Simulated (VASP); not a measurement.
# CaIn2Au (a cell with a defect) in VASP: notebook

Runs on CaIn2Au (a cell with a defect). Level: PBE. Tasks: single point.

All numbers are computed with VASP 6.6.1; they aren't measurements. Logs are shortened: lines on timing, memory, paths and dates and some standing lists are left out, and cuts for length are marked.

**1. Starting point**

The cell holds a defect, 8 atoms: a = 4.586 Å, b = 6.069 Å, c = 7.525 Å, α = 90.33°, β = 89.90°, γ = 67.01°.

The cell was built by a generator and needn't be a form met in nature.

**2. Single point, PBE**

Input file INCAR:

```
SYSTEM = CaIn2Au
ALGO = Normal
EDIFF = 1E-7
ENCUT = 520
GGA = PE
ISIF = 2
ISMEAR = 0
LASPH = .TRUE.
LCHARG = .FALSE.
LREAL = .FALSE.
LWAVE = .FALSE.
NBANDS = 57
NELM = 100
PREC = Accurate
SIGMA = 0.1
```

Input file KPOINTS:

```
k-points
0
G
  4 3 2
  0 0 0
```

Input file POSCAR:

```
CaIn2Au
1.0
    4.5861930000     -0.0321030000     -0.0038490000
    2.3316900000     -5.6031620000      0.0172110000
    0.0064540000      0.0266920000     -7.5251390000
In Au Ca
4 2 2
Direct
    0.8201487453      0.4126654788      0.7481554338
    0.3820878206      0.3043882184      0.9571655978
    0.6629070689      0.7250074806      0.4571658509
    0.3543642533      0.2870776422      0.5506777942
    0.2135904388      0.5829209900      0.2485251825
    0.6280081197      0.7190957051      0.0428095950
    0.0924377255      0.8518286848      0.7481134941
    0.9731609165      0.1204468402      0.2527927144
```

Potentials or basis: VASP PAW PBE potentials, release 64 (In_d, Au, Ca_sv).

The run is started by

```sh
$ cat potpaw_PBE.64/In_d/POTCAR potpaw_PBE.64/Au/POTCAR potpaw_PBE.64/Ca_sv/POTCAR > POTCAR
$ mpirun -np 1 vasp_std > vasp.out
```

OUTCAR:

```text
SYSTEM = CaIn2Au
   EDIFF = 1E-7
   ENCUT = 520
   GGA = PE
   ISIF = 2
   ISMEAR = 0
   LASPH = .TRUE.
   LREAL = .FALSE.
   NELM = 100
   PREC = Accurate

 ion  position               nearest neighbor table
   1  0.820  0.413  0.748-   4 2.70   6 2.80   3 2.81   2 2.82   2 2.87   4 2.94   7 3.13   7 3.36
                             7 3.36
   2  0.382  0.304  0.957-   5 2.68   1 2.82   1 2.87   4 3.06   6 3.20   6 3.35   8 3.35   8 3.37
                             6 3.45   7 3.45
   3  0.663  0.725  0.457-   5 2.80   1 2.81   5 2.97   6 3.12   4 3.21   7 3.23   7 3.26   4 3.33
                             8 3.50   4 3.54   8 3.59
   4  0.354  0.287  0.551-   1 2.70   5 2.82   1 2.94   2 3.06   3 3.21   8 3.24   3 3.33   8 3.44
                             7 3.48   3 3.54
   5  0.214  0.583  0.249-   2 2.68   3 2.80   6 2.81   4 2.82   6 2.93   3 2.97   8 3.01
   6  0.628  0.719  0.043-   1 2.80   5 2.81   5 2.93   3 3.12   7 3.18   2 3.20   2 3.35   7 3.38
                             2 3.45
   7  0.092  0.852  0.748-   1 3.13   6 3.18   3 3.23   3 3.26   1 3.36   1 3.36   6 3.38   2 3.45
                             4 3.48
   8  0.973  0.120  0.253-   5 3.01   4 3.24   2 3.35   2 3.37   4 3.44   3 3.50   3 3.59

  LATTYP: Found a triclinic cell.
 ALAT       =     6.0099854977
 B/A-ratio  =     0.7631144825
 C/A-ratio  =     1.2521143536
 COS(alpha) =     0.0016720350
 COS(beta)  =     0.0071138443
 COS(gamma) =     0.3686312773

  Lattice vectors:

 A1 = (   2.2545030000,   5.5710590000,  -0.0210600000)
 A2 = (   4.5861930000,  -0.0321030000,  -0.0038490000)
 A3 = (   0.0064540000,   0.0266920000,  -7.5251390000)

Analysis of symmetry for initial positions (statically):
=====================================================================
 Subroutine PRICEL returns:
 Original cell was already a primitive cell.

 Routine SETGRP: Setting up the symmetry group for a
 triclinic supercell.

 Subroutine GETGRP returns: Found  1 space group operations
 (whereof  1 operations were pure point group operations)
 out of a pool of  2 trial point group operations.

The static configuration has the point symmetry C_1 .

Analysis of symmetry for dynamics (positions and initial velocities):
=====================================================================
 Subroutine PRICEL returns:
 Original cell was already a primitive cell.

 Routine SETGRP: Setting up the symmetry group for a
 triclinic supercell.

 Subroutine GETGRP returns: Found  1 space group operations
[... 111 lines left out ...]
   ISYM   =      2    0-nonsym 1-usesym 2-fastsym
   POTIM  = 0.5000    time-step for ionic-motion
   TEBEG  =    0.0;   TEEND  =   0.0 temperature during run
   PSTRESS=    0.0 pullay stress
   NELECT =      94.0000    total number of electrons
   NUPDOWN=      -1.0000    fix difference up-down
   EMIN   =  10.00;   EMAX   =-10.00  energy-range for DOS
   EFERMI =   0.00;   METHOD = LEGACY
   ISMEAR =     0;   SIGMA  =   0.10  broadening in eV -4-tet -1-fermi 0-gaus
   EFERMI_NEDOS =   21; number of points for ismear=-14 and -15
   IALGO  =     38    algorithm
   IMIX   =      4    mixing-type and parameters
     AMIX     =   0.40;   BMIX     =  1.00
     AMIX_MAG =   1.60;   BMIX_MAG =  1.00
  volume/ion in A,a.u.               =      24.10       162.64
  Fermi-wavevector in a.u.,A,eV,Ry     =   1.288472  2.434859 22.587845  1.660160
  Thomas-Fermi vector in A             =   2.420424
   LORBIT       =      0    0 simple, 1 ext, 2 COOP (PROOUT), +10 PAW based schemes
   GGA     = PE    functional components
   LHFCALC =     F    Hartree Fock is set to
   AEXX    =    0.0000 exact exchange contribution
   IVDW    =     0    specifies the selected vdW correction
   LEPSILON=     F    determine dielectric tensor
   LRPA    =     F    only Hartree local field effects (RPA)
 non-spin polarized calculation
 Gauss-broadening in eV      SIGMA  =   0.10
  energy-cutoff  :      520.00
  volume of cell :      192.81
 maximum number of plane-waves:      5203
 NGX is ok and might be reduce to    36
   NGX = 17   NGY = 23   NGZ = 27

 number of electron      94.0000000 magnetization

 Free energy of the ion-electron system (eV)
  ---------------------------------------------------
  ext. energy  EPLUGINS =         0.00000000
  ---------------------------------------------------
  free energy    TOTEN  =       -23.32621438 eV

  energy without entropy =      -23.30396007  energy(sigma->0) =      -23.31508723

 E-fermi :   6.8871     XC(G=0): -10.3433

 val. band max:        6.8691752067   @ k =   0.5000   0.0000   0.5000
 cond. band min:       6.9019213161   @ k =   0.0000   0.3333   0.5000
 fundamental gap:      0.0327461094
 Fermi energy:         6.8870905932

 k-point     1 :       0.0000    0.0000    0.0000
  band No.  band energies     occupation
      1     -34.6650      2.00000
      2     -34.5447      2.00000
      3     -15.7204      2.00000
      4     -15.6716      2.00000
      5     -15.6451      2.00000
      6     -15.6082      2.00000
[... 829 lines left out ...]
     56      10.4821      0.00000
     57      10.7333      0.00000

------------------------ aborting loop because EDIFF is reached ----------------------------------------

  FORCE on cell =-STRESS in cart. coord.  units (eV):
  Direction    XX          YY          ZZ          XY          YZ          ZX
  --------------------------------------------------------------------------------------
  -------------------------------------------------------------------------------------
  Total        4.8768056      1.8379818      7.3325705      0.6469185     -0.2747935      1.1422621
  in kB       40.5245794     15.2729975     60.9311425      5.3756708     -2.2834399      9.4918061
  external PRESSURE =      38.9095731 kB  Pullay stress =       0.0000000 kB

 VOLUME and BASIS-vectors are now :
 -----------------------------------------------------------------------------
  energy-cutoff  :      520.00
  volume of cell :      192.81
      direct lattice vectors                 reciprocal lattice vectors
     4.586193000 -0.032103000 -0.003849000     0.218683223  0.091004020  0.000510351
     2.331690000 -5.603162000  0.017211000    -0.001253480 -0.178994231 -0.000635975
     0.006454000  0.026692000 -7.525139000    -0.000114720 -0.000455931 -0.132889626

 POSITION                                       TOTAL-FORCE (eV/Angst)
 -----------------------------------------------------------------------------------
      4.72840     -2.31859     -5.62603        -0.578386     -0.320772     -0.560376
      2.46824     -1.69225     -7.19904        -0.165431      1.006780     -0.565973
      4.73366     -4.07141     -3.43031        -0.315218     -0.584157      1.201973
      2.29811     -1.60522     -4.14035         0.897558      0.785290      0.913088
      2.34036     -3.26642     -1.86098         0.071551     -0.032245     -0.667202
      4.55715     -4.04823     -0.31219         0.259876     -0.689109     -0.120837
      2.41497     -4.75593     -5.61535        -0.014133      0.058774     -0.567000
      4.74558     -0.69938     -1.90397        -0.155818     -0.224561      0.366327
 -----------------------------------------------------------------------------------
    total drift:                                0.000497      0.000392     -0.000037

  FREE ENERGIE OF THE ION-ELECTRON SYSTEM (eV)
  ---------------------------------------------------
  free  energy   TOTEN  =       -23.3262143812 eV

  energy  without entropy=      -23.3039600722  energy(sigma->0) =      -23.31508723
```

stdout:

```text
POSCAR found type information on POSCAR InAuCa
 POSCAR found :  3 types and       8 ions
 scaLAPACK will be used
 LDA part: xc-table for (Slater+PW92), standard interpolation
 POSCAR, INCAR and KPOINTS ok, starting setup
 FFT: planning ... GRIDC
 FFT: planning ... GRID_SOFT
 FFT: planning ... GRID
 WAVECAR not read
 entering main loop
```

Wall time 3.9 min (1 thread of AMD EPYC 7R13 (Zen 3), shared host); peak memory 0.33 GiB.

What came out:

```
Free energy            : -23.3262 eV
Pressure               : 3.9 GPa
Largest force          : 1.502 eV/Å
Band gap on the k mesh : none (metal or under the smearing width)
```

Forces in eV/Å, atoms in the order of the input:
```
In  -0.578 -0.321 -0.560
In  -0.165  1.007 -0.566
In  -0.315 -0.584  1.202
In   0.898  0.785  0.913
Au   0.072 -0.032 -0.667
Au   0.260 -0.689 -0.121
Ca  -0.014  0.059 -0.567
Ca  -0.156 -0.225  0.366
```

Levels at points of the mesh, in eV from the Fermi level:
```csv
k point,band 44,band 45,band 46,band 47,band 48,band 49,band 50,band 51
"(0.00, 0.00, 0.00)",-1.28,-0.74,-0.48,-0.20,0.74,1.04,1.63,1.72
"(0.50, 0.00, 0.00)",-2.58,-1.86,-1.73,-1.06,-0.02,0.38,1.53,1.87
"(0.00, 0.00, 0.50)",-1.60,-1.05,-0.85,-0.62,0.33,0.91,1.50,1.70
"(0.50, 0.00, 0.50)",-2.23,-1.63,-1.36,-0.78,-0.02,1.12,1.50,1.55
```

Caveat: the k mesh is coarse (spacing up to 0.42 Å⁻¹), so the values aren't converged. The run has no spin-orbit coupling, so splittings on Au are missing.

**3. Single point, PBE**

Input file INCAR:

```
SYSTEM = CaIn2Au
ALGO = Fast
EDIFF = 1E-6
ENCUT = 520
GGA = PE
ISIF = 2
ISMEAR = 0
LASPH = .True.
LCHARG = .False.
LREAL = .False.
LWAVE = .False.
NBANDS = 57
NELM = 80
PREC = Accurate
SIGMA = 0.1
```

Input file KPOINTS:

```
k-points
0
Gamma
  4 3 2
  0 0 0
```

Input file POSCAR:

```
CaIn2Au
1.0
    4.5861930000     -0.0321030000     -0.0038490000
    2.3316900000     -5.6031620000      0.0172110000
    0.0064540000      0.0266920000     -7.5251390000
In Au Ca
4 2 2
Direct
    0.8181072278      0.4091468050      0.7478842492
    0.3861288595      0.3003974018      0.9595459871
    0.6614742194      0.7303920134      0.4564319360
    0.3570303141      0.2886054305      0.5513908751
    0.2126053681      0.5823648911      0.2473437054
    0.6265216481      0.7213129440      0.0422412178
    0.0883608141      0.8462109818      0.7529546014
    0.9801220789      0.1196114467      0.2505684138
```

Potentials or basis: VASP PAW PBE potentials, release 64 (In_d, Au, Ca_sv).

The run is started by

```sh
$ cat potpaw_PBE.64/In_d/POTCAR potpaw_PBE.64/Au/POTCAR potpaw_PBE.64/Ca_sv/POTCAR > POTCAR
$ mpirun -np 1 vasp_std > vasp.out
```

Run time: 13 min. Hardware: 1 thread of AMD EPYC 7R13 (Zen 3), shared host; peak memory 0.35 GiB.

It converged, with:

```yaml
Free_energy: -23.3968 eV
Pressure: 3.7 GPa
Largest_force: 1.404 eV/Å
Band_gap_on_the_k_mesh: none (metal or under the smearing width)
```

Forces on the atoms (eV/Å):
```
In  -0.334 -0.355 -0.506
In  -0.256  1.032 -0.447
In  -0.343 -0.464  1.080
In   0.728  0.764  0.926
Au   0.090 -0.059 -0.720
Au   0.252 -0.654 -0.105
Ca   0.063 -0.016 -0.499
Ca  -0.200 -0.247  0.272
```

Stress tensor (GPa, compression positive):
```
 3.97  0.38  0.85
 0.38  1.44 -0.11
 0.85 -0.11  5.76
```

Levels at points of the mesh, in eV from the Fermi level:
| k point | band 45 | band 46 | band 47 | band 48 | band 49 | band 50 |
| --- | --- | --- | --- | --- | --- | --- |
| (0.00, 0.00, 0.00) | -0.72 | -0.49 | -0.25 | 0.78 | 1.06 | 1.62 |
| (0.50, 0.00, 0.00) | -1.87 | -1.68 | -1.07 | -0.04 | 0.34 | 1.53 |
| (0.00, 0.00, 0.50) | -1.04 | -0.84 | -0.64 | 0.34 | 0.95 | 1.53 |
| (0.50, 0.00, 0.50) | -1.64 | -1.38 | -0.77 | -0.02 | 1.12 | 1.49 |

Caveat: the k mesh is coarse (spacing up to 0.42 Å⁻¹), so the values aren't converged.
